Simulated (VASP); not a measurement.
Calculation: PBEsol GGA, VASP's PBE PAW potentials (set 64) (plane waves; VASP 6.6.1). For the first row: Numerical set-up: 400 eV cut-off, 14×14×14 Γ-centred mesh, tetrahedra with Blöchl corrections, potentials Ge_d V_sv.

```json
[
 {"system": "VGe (hypothetical crystal, relaxed from the rocksalt structure, space group Fm-3m)", "energy (eV/atom)": "-7.2289"},
 {"system": "Ge (diamond)", "energy (eV/atom)": "-4.9367"},
 {"system": "V (bcc)", "energy (eV/atom)": "-9.6347"}
]
```

The references are the elements' solids at the same level; no temperature or zero-point terms are added. All three solids were run without magnetic moments; a magnetic state of VGe, which could lie lower, was not tried.

Problem. What is the formation energy per atom of VGe in this hypothetical rocksalt structure?

Solution. The references average (1×(-4.9367) + 1×(-9.6347))/2 = -7.2857 eV, so the formation energy is -7.2289 − (-7.2857) = 0.057 eV/atom.
